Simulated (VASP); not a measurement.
An input for the unnamed code (written as the equivalent of a VASP run, and not itself run):

Unnamed-code input:
```yaml
crystal:
  lattice:
    - [3.3770700, 0.0000000, 0.0000000]
    - [-1.6885350, 2.9246280, 0.0000000]
    - [0.0000000, 0.0000000, 4.0956800]
  atoms:
    - { symbol: B, position: [0.0000000, 0.0000000, 0.0000000] }
    - { symbol: B, position: [0.0000000, 0.0000000, 0.5000000] }
    - { symbol: Rh, position: [0.6666670, 0.3333330, 0.7500000] }
    - { symbol: Rh, position: [0.3333330, 0.6666670, 0.2500000] }
kpoints:
  mp_grid: { grid: [9, 9, 7] }
hamiltonian:
  xc: pbe
  pseudopotentials: { kind: paw }
scf:
  occupations: { method: methfessel_paxton, width: 0.1 }
  max_iter: 100
output: { forces: true, stress: true, eigenvalues: true }
```

Task: Write the VASP files for the same calculation (PBE).

Result: One answer among several that fit: 
### INCAR
```
SYSTEM = BRh
PREC = Accurate
ENCUT = 520
EDIFF = 1E-6
NELM = 100
ALGO = Normal
LREAL = .FALSE.
LASPH = .TRUE.
ISMEAR = 1
SIGMA = 0.1
GGA = PE
LMAXMIX = 4
LWAVE = .FALSE.
LCHARG = .FALSE.
ISIF = 2
AMIX = 0.05
BMIX = 0.0001
IMIX = 1
```

File KPOINTS:
```
Automatic mesh
0
gamma
 9 9 7
0 0 0
```

### POSCAR
```
BRh
1
    3.3770700000     0.0000000000     0.0000000000
   -1.6885350000     2.9246280000     0.0000000000
    0.0000000000     0.0000000000     4.0956800000
B Rh
2 2
Direct
  0.0000000000   0.0000000000   0.0000000000
  0.0000000000   0.0000000000   0.5000000000
  0.6666670000   0.3333330000   0.7500000000
  0.3333330000   0.6666670000   0.2500000000
```

POTCAR, in this order: B Rh_pv (PBE.64 set). Program: vasp_std.

The two are equivalent in intent, not identical: each code has its own PAW files, so the cut-off isn't converted (ENCUT is set for VASP's; basis.ecutwfc is left out, and the unnamed code then takes the one that its files recommend); the unnamed code stops its SCF on the density residual and VASP on the energy change (EDIFF).

The structure comes from a computed database's BRh entry (P6_3/mmc); how it stands against other phases isn't given here. The cell was not relaxed at this level. The run is one of a series of settings (AMIX = 0.05, BMIX = 0.0001, IMIX = 1 against the base run), some of them coarse on purpose.
